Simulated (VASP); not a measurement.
Bulk AlAs (zinc blende) strained as in a (001) film, without vacuum. The strain is along an in-plane face diagonal of the cubic cell, with the perpendicular in-plane axis held at its unstrained length, and the normal axis and ions relaxed with PBEsol. Gaps from mBJ in VASP (PAW), over mesh and path in the film cell's folded zone.

```tsv
strain (%)	gap (eV)
-1	2.121
+1	2.080
```

Task: Take the line through the two rows and predict the gap at -2 %.

Result: The slope is -0.020 eV per cent, which gives 2.101 + (-0.020)(-2) = 2.14 eV. The run gave 2.03 eV, -0.11 eV from the line, so the dependence isn't linear over this range; another valley or band may have taken over.

Runs of the series that failed, ran out of time, didn't relax or are held back are left out.

The compound is AlAs in the zinc blende structure.
